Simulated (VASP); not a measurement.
# TeOs (P4/mmm) in VASP: further runs

One crystal, TeOs, is run at these levels: PBE; tasks: single point, relaxation of cell and atoms.

Program: VASP 6.6.1. These are calculated values, not measurements. Logs are shortened: lines on timing, memory, paths and dates and some standing lists are left out, and cuts for length are marked.

## Step 1: The cell of the first run

Symmetry: P4/mmm, No. 123, tetragonal system. Conventional cell: a = 3.293 Å, b = 3.293 Å, c = 3.418 Å, α = 90.00°, β = 90.00°, γ = 90.00°. Around Te (site symmetry 4/mmm) lie 8 Os at 2.89 Å and 4 Te at 3.29 Å. Os (site symmetry 4/mmm) has 8 Te at 2.89 Å and 4 Os at 3.29 Å as nearest neighbours.

The cell was built by a generator and needn't be a form met in nature.

## Step 2: Single point, PBE (cell x4)

INCAR reads:

```
ALGO     = Fast           # electronic algorithm
EDIFF    = 1E-6           # SCF threshold, eV
ENCUT    = 520            # plane-wave cutoff, eV
GGA      = PE             # functional
ISIF     = 2              # what is computed and relaxed
ISMEAR   = 0              # smearing method
LASPH    = True           # aspherical terms in the spheres
LCHARG   = False          # write CHGCAR
LREAL    = False          # projectors in reciprocal space
LWAVE    = False          # write WAVECAR
NBANDS   = 38             # bands
NELM     = 100            # most SCF steps
PREC     = Accurate       # precision mode
SIGMA    = 0.2            # smearing width, eV
```

KPOINTS reads:

```
k-points
0
Gamma
  6 4 4
```

POSCAR reads:

```
TeOs
1.0
    3.2927791212      0.0000000000      0.0000000000
    0.0000000000      6.5855582423      0.0000000000
    0.0000000000      0.0000000000      6.8354757753
Te Os
4 4
Direct
    0.5000000000      0.2500000000      0.2500000000
    0.5000000000      0.2500000000      0.7500000000
    0.5000000000      0.7500000000      0.2500000000
    0.5000000000      0.7500000000      0.7500000000
    0.0000000000      0.0000000000      0.0000000000
    0.0000000000      0.0000000000      0.5000000000
    0.0000000000      0.5000000000      0.0000000000
    0.0000000000      0.5000000000      0.5000000000
```

Potentials or basis: VASP PAW PBE potentials, release 64 (Te, Os).

Started as:

```bash
$ cat potpaw_PBE.64/Te/POTCAR potpaw_PBE.64/Os/POTCAR > POTCAR
$ mpirun -np 1 vasp_std > vasp.out
```

OUTCAR:

```text
EDIFF = 1E-6
   ENCUT = 520
   GGA = PE
   ISIF = 2
   ISMEAR = 0
   LASPH = True
   LREAL = False
   NELM = 100
   PREC = Accurate

 ion  position               nearest neighbor table
   1  0.500  0.250  0.250-   5 2.89   6 2.89   7 2.89   8 2.89   5 2.89   6 2.89   7 2.89   8 2.89
                             3 3.29   3 3.29   2 3.42   2 3.42
   2  0.500  0.250  0.750-   5 2.89   6 2.89   7 2.89   8 2.89   5 2.89   6 2.89   7 2.89   8 2.89
                             4 3.29   4 3.29   1 3.42   1 3.42
   3  0.500  0.750  0.250-   5 2.89   6 2.89   7 2.89   8 2.89   5 2.89   6 2.89   7 2.89   8 2.89
                             1 3.29   1 3.29   4 3.42   4 3.42
   4  0.500  0.750  0.750-   5 2.89   6 2.89   7 2.89   8 2.89   5 2.89   6 2.89   7 2.89   8 2.89
                             2 3.29   2 3.29   3 3.42   3 3.42
   5  0.000  0.000  0.000-   1 2.89   2 2.89   3 2.89   4 2.89   1 2.89   2 2.89   3 2.89   4 2.89
                             7 3.29   7 3.29
   6  0.000  0.000  0.500-   1 2.89   2 2.89   3 2.89   4 2.89   1 2.89   2 2.89   3 2.89   4 2.89
                             8 3.29   8 3.29
   7  0.000  0.500  0.000-   1 2.89   2 2.89   3 2.89   4 2.89   1 2.89   2 2.89   3 2.89   4 2.89
                             5 3.29   5 3.29
   8  0.000  0.500  0.500-   1 2.89   2 2.89   3 2.89   4 2.89   1 2.89   2 2.89   3 2.89   4 2.89
                             6 3.29   6 3.29

  LATTYP: Found a simple orthorhombic cell.
 ALAT       =     3.2927791212
 B/A-ratio  =     2.0000000000
 C/A-ratio  =     2.0758986630

  Lattice vectors:

 A1 = (   3.2927791212,   0.0000000000,   0.0000000000)
 A2 = (   0.0000000000,   6.5855582423,   0.0000000000)
 A3 = (   0.0000000000,   0.0000000000,   6.8354757753)

Analysis of symmetry for initial positions (statically):
=====================================================================
 Subroutine PRICEL returns following result:

  LATTYP: Found a simple tetragonal cell.
 ALAT       =     3.2927791212
 C/A-ratio  =     1.0379493315

  Lattice vectors:

 A1 = (   3.2927791212,   0.0000000000,   0.0000000000)
 A2 = (   0.0000000000,   3.2927791212,   0.0000000000)
 A3 = (   0.0000000000,   0.0000000000,   3.4177378876)

   4 primitive cells build up your supercell.

 Routine SETGRP: Setting up the symmetry group for a
 simple orthorhombic supercell.

 Subroutine GETGRP returns: Found  8 space group operations
 (whereof  8 operations were pure point group operations)
 out of a pool of  8 trial point group operations.

The static configuration has the point symmetry D_2h.

Analysis of symmetry for dynamics (positions and initial velocities):
=====================================================================
 Subroutine PRICEL returns following result:

  LATTYP: Found a simple tetragonal cell.
 ALAT       =     3.2927791212
 C/A-ratio  =     1.0379493315

  Lattice vectors:

 A1 = (   3.2927791212,   0.0000000000,   0.0000000000)
 A2 = (   0.0000000000,   3.2927791212,   0.0000000000)
 A3 = (   0.0000000000,   0.0000000000,   3.4177378876)

   4 primitive cells build up your supercell.

 Routine SETGRP: Setting up the symmetry group for a
 simple orthorhombic supercell.

 Subroutine GETGRP returns: Found  8 space group operations
 (whereof  8 operations were pure point group operations)
 out of a pool of  8 trial point group operations.

The dynamic configuration has the point symmetry D_2h.

 Subroutine INISYM returns: Found  8 space group operations
 (whereof  8 operations are pure point group operations),
 and found     4 'primitive' translations

----------------------------------------------------------------------------------------

                                     Primitive cell

  volume of cell :      37.0565

  direct lattice vectors                    reciprocal lattice vectors
     3.292779121  0.000000000  0.000000000     0.303694831  0.000000000  0.000000000
     0.000000000  3.292779121  0.000000000     0.000000000  0.303694831  0.000000000
     0.000000000  0.000000000  3.417737888     0.000000000  0.000000000  0.292591191

  length of vectors
     3.292779121  3.292779121  3.417737888     0.303694831  0.303694831  0.292591191

  position of ions in fractional coordinates (direct lattice)
     0.500000000  0.500000000  0.500000000
     0.000000000  0.000000000  0.000000000

  ion indices of the primitive-cell ions
   primitive index   ion index
                 1           1
                 2           5

----------------------------------------------------------------------------------------

 KPOINTS: k-points

Automatic generation of k-mesh.
 Grid dimensions read from file:
 generate k-points for:    6    4    4

 Generating k-lattice:

  Cartesian coordinates                     Fractional coordinates (reciprocal lattice)
     0.050615805  0.000000000  0.000000000     0.166666667  0.000000000  0.000000000
     0.000000000  0.037961854  0.000000000     0.000000000  0.250000000  0.000000000
     0.000000000  0.000000000  0.036573899     0.000000000  0.000000000  0.250000000

  Length of vectors
     0.050615805  0.037961854  0.036573899

  Shift w.r.t. Gamma in fractional coordinates (k-lattice)
     0.000000000  0.000000000  0.000000000

 Subroutine IBZKPT returns following result:
 ===========================================

 Found     36 irreducible k-points:

 Following reciprocal coordinates:
            Coordinates               Weight
  0.000000  0.000000  0.000000      1.000000
  0.166667  0.000000  0.000000      2.000000
  0.333333  0.000000  0.000000      2.000000
  0.500000  0.000000  0.000000      1.000000
  0.000000  0.250000  0.000000      2.000000
  0.166667  0.250000  0.000000      4.000000
[... 16 lines left out ...]
  0.333333  0.500000  0.250000      4.000000
  0.500000  0.500000  0.250000      2.000000
 [... further k-points ...]
   k-points           NKPTS =     36   k-points in BZ     NKDIM =     36   number of bands    NBANDS=     38
   number of dos      NEDOS =    301   number of ions     NIONS =      8
   total plane-waves  NPLWV =  64800
   dimension x,y,z NGX =    24 NGY =   50 NGZ =   54
   dimension x,y,z NGXF=    48 NGYF=  100 NGZF=  108
   ions per type =               4   4
   NGX,Y,Z   is equivalent  to a cutoff of  12.12, 12.62, 13.13 a.u.
   NGXF,Y,Z  is equivalent  to a cutoff of  24.23, 25.24, 26.27 a.u.
 SYSTEM =  unknown system
   PREC   = accura    normal or accurate (medium, high low for compatibility)
   ISTART =      0    job   : 0-new  1-cont  2-samecut
   ICHARG =      2    charge: 1-file 2-atom 10-const
   ISPIN  =      1    spin polarized calculation?
   LNONCOLLINEAR =      F non collinear calculations
   LSORBIT =      F    spin-orbit coupling
   LASPH  =      T    aspherical Exc in radial PAW
   ENCUT  =  520.0 eV  38.22 Ry    6.18 a.u.   6.12 12.24 12.71*2*pi/ulx,y,z
   NELM   =    100;   NELMIN=  2; NELMDL= -5     # of ELM steps
   EDIFF  = 0.1E-05   stopping-criterion for ELM
   LREAL  =      F    real-space projection
   EDIFFG = 0.1E-04   stopping-criterion for IOM
   NSW    =      0    number of steps for IOM
   IBRION =     -1    ionic relax: 0-MD 1-quasi-New 2-CG
   NFREE  =      0    steps in history (QN), initial steepest desc. (CG)
   ISIF   =      2    stress and relaxation
   ISYM   =      2    0-nonsym 1-usesym 2-fastsym
   POTIM  = 0.5000    time-step for ionic-motion
   TEBEG  =    0.0;   TEEND  =   0.0 temperature during run
   PSTRESS=    0.0 pullay stress
   NELECT =      56.0000    total number of electrons
   NUPDOWN=      -1.0000    fix difference up-down
   EMIN   =  10.00;   EMAX   =-10.00  energy-range for DOS
   EFERMI =   0.00;   METHOD = LEGACY
   ISMEAR =     0;   SIGMA  =   0.20  broadening in eV -4-tet -1-fermi 0-gaus
   EFERMI_NEDOS =   21; number of points for ismear=-14 and -15
   IALGO  =     68    algorithm
   IMIX   =      4    mixing-type and parameters
     AMIX     =   0.40;   BMIX     =  1.00
     AMIX_MAG =   1.60;   BMIX_MAG =  1.00
  volume/ion in A,a.u.               =      18.53       125.03
  Fermi-wavevector in a.u.,A,eV,Ry     =   1.183485  2.236463 19.056829  1.400637
  Thomas-Fermi vector in A             =   2.319719
   LORBIT       =      0    0 simple, 1 ext, 2 COOP (PROOUT), +10 PAW based schemes
   GGA     = PE    functional components
   LHFCALC =     F    Hartree Fock is set to
   AEXX    =    0.0000 exact exchange contribution
   IVDW    =     0    specifies the selected vdW correction
   LEPSILON=     F    determine dielectric tensor
   LRPA    =     F    only Hartree local field effects (RPA)
 non-spin polarized calculation
 RMM-DIIS sequential band-by-band and
 Gauss-broadening in eV      SIGMA  =   0.20
  energy-cutoff  :      520.00
  volume of cell :      148.23
 maximum number of plane-waves:      4032
   NGX = 13   NGY = 25   NGZ = 25

 number of electron      56.0000001 magnetization

 Free energy of the ion-electron system (eV)
  ---------------------------------------------------
  ext. energy  EPLUGINS =         0.00000000
  ---------------------------------------------------
  free energy    TOTEN  =       -49.93707407 eV

  energy without entropy =      -49.77952962  energy(sigma->0) =      -49.85830185

 E-fermi :  10.6698     XC(G=0): -12.2547

 val. band max:       10.6607942900   @ k =   0.1667   0.5000   0.0000
 cond. band min:      10.6739128752   @ k =   0.0000   0.2500   0.0000
 fundamental gap:      0.0131185853
 Fermi energy:        10.6697662766

 k-point     1 :       0.0000    0.0000    0.0000
  band No.  band energies     occupation
      1      -4.6627      2.00000
      2      -2.7562      2.00000
      3      -2.4554      2.00000
      4      -1.7928      2.00000
      5       1.4923      2.00000
      6       1.5089      2.00000
[... 30 lines left out ...]
     37      14.7954      0.00000
     38      15.3248      0.00000

 k-point     2 :       0.1667    0.0000    0.0000
  band No.  band energies     occupation
      1      -4.2860      2.00000
      2      -2.5584      2.00000
      3      -2.2565      2.00000
      4      -1.4376      2.00000
      5       1.9693      2.00000
      6       1.9763      2.00000
[... 30 lines left out ...]
     37      14.1465      0.00000
     38      14.4015      0.00000
[... 859 lines left out ...]
     37      13.8464      0.00000
     38      13.8464      0.00000

 k-point    24 :       0.5000    0.5000    0.2500
  band No.  band energies     occupation
      1      -1.9151      2.00000
      2      -1.9151      2.00000
      3      -1.1998      2.00000
      4      -1.1998      2.00000
      5       2.7047      2.00000
      6       2.7047      2.00000
[... 30 lines left out ...]
     37      13.6414      0.00000
     38      13.6484      0.00000

 [... further k-points ...]
[... 5 lines left out ...]
  --------------------------------------------------------------------------------------
  -------------------------------------------------------------------------------------
  Total       -1.0226086      0.5768482      0.4127198     -0.0000000      0.0000000      0.0000000
  in kB      -11.0534052      6.2351686      4.4610997     -0.0000000      0.0000000      0.0000000
  external PRESSURE =      -0.1190456 kB  Pullay stress =       0.0000000 kB

 VOLUME and BASIS-vectors are now :
 -----------------------------------------------------------------------------
  energy-cutoff  :      520.00
  volume of cell :      148.23
      direct lattice vectors                 reciprocal lattice vectors
     3.292779121  0.000000000  0.000000000     0.303694831  0.000000000  0.000000000
     0.000000000  6.585558242  0.000000000     0.000000000  0.151847416  0.000000000
     0.000000000  0.000000000  6.835475775     0.000000000  0.000000000  0.146295596

 POSITION                                       TOTAL-FORCE (eV/Angst)
 -----------------------------------------------------------------------------------
      1.64639      1.64639      1.70887         0.000000     -0.000000      0.000000
      1.64639      1.64639      5.12661        -0.000000      0.000000      0.000000
      1.64639      4.93917      1.70887        -0.000000     -0.000000      0.000000
      1.64639      4.93917      5.12661        -0.000000     -0.000000     -0.000000
      0.00000      0.00000      0.00000         0.000000      0.000000     -0.000000
      0.00000      0.00000      3.41774        -0.000000      0.000000      0.000000
      0.00000      3.29278      0.00000        -0.000000      0.000000     -0.000000
      0.00000      3.29278      3.41774         0.000000      0.000000      0.000000
 -----------------------------------------------------------------------------------
    total drift:                               -0.000000      0.000000     -0.000000

  FREE ENERGIE OF THE ION-ELECTRON SYSTEM (eV)
  ---------------------------------------------------
  free  energy   TOTEN  =       -49.9370740696 eV

  energy  without entropy=      -49.7795296227  energy(sigma->0) =      -49.85830185
```

It took 2.9 min on 1 thread of AMD EPYC 9R45 (Zen 5), shared host; peak memory 0.31 GiB.

What came out:

| Property | Result |
| --- | --- |
| Free energy | -49.9371 eV |
| Pressure | 0.0 GPa |
| Band gap on the k mesh | none (metal or under the smearing width) |

## Step 3: Single point, PBE (species swapped into the VRu type (P4/mmm, No. 123))

INCAR reads:

```
ALGO = Fast ; EDIFF = 1E-6
ENCUT = 520 ; GGA = PE
ISIF = 2 ; ISMEAR = 0
LASPH = T ; LCHARG = F
LREAL = F ; LWAVE = F
NBANDS = 14 ; NELM = 100
PREC = Accurate ; SIGMA = 0.1
```

KPOINTS reads:

```
k-points
0
Gamma
  6 6 4
```

POSCAR reads:

```
TeOs
1.0
    3.2814866133      0.0000000000      0.0000000000
    0.0000000000      3.2814866133      0.0000000000
    0.0000000000      0.0000000000      3.4294246616
Te Os
1 1
Direct
    0.5000000000      0.5000000000      0.5000000000
    0.0000000000      0.0000000000      0.0000000000
```

Potentials or basis: VASP PAW PBE potentials, release 64 (Te, Os).

Started as:

```bash
$ cat potpaw_PBE.64/Te/POTCAR potpaw_PBE.64/Os/POTCAR > POTCAR
$ mpirun -np 1 vasp_std > vasp.out
```

It took 7.4 s on 1 thread of AMD EPYC 9R45 (Zen 5), shared host; peak memory 0.12 GiB.

It converged, with:

| Property | Result |
| --- | --- |
| Free energy | -12.4508 eV |
| Pressure | 0.0 GPa |
| Band gap on the k mesh | none (metal or under the smearing width) |

Levels at points of the mesh, in eV from the Fermi level:
| k point | band 4 | band 5 | band 6 | band 7 | band 8 | band 9 | band 10 | band 11 |
| --- | --- | --- | --- | --- | --- | --- | --- | --- |
| (0.00, 0.00, 0.00) | -1.95 | -1.09 | -1.09 | -1.02 | -1.02 | -0.87 | 1.85 | 7.67 |
| (0.50, 0.00, 0.00) | -3.58 | -3.44 | -0.97 | 0.31 | 3.98 | 4.11 | 4.57 | 5.58 |
| (0.50, 0.50, 0.00) | -4.26 | -2.36 | -2.36 | -0.50 | 0.36 | 0.66 | 1.64 | 7.97 |
| (0.00, 0.00, 0.50) | -3.68 | -3.58 | -0.81 | -0.27 | 4.16 | 4.16 | 4.90 | 5.54 |
| (0.50, 0.00, 0.50) | -4.49 | -2.09 | -1.97 | -0.17 | 0.07 | 1.19 | 1.30 | 8.55 |
| (0.50, 0.50, 0.50) | -7.09 | 0.15 | 0.42 | 1.05 | 1.15 | 1.15 | 3.12 | 3.12 |

Caveat: the k mesh is coarse (spacing up to 0.46 Å⁻¹), so the values aren't converged.

(Continued in part 2 of 2.)
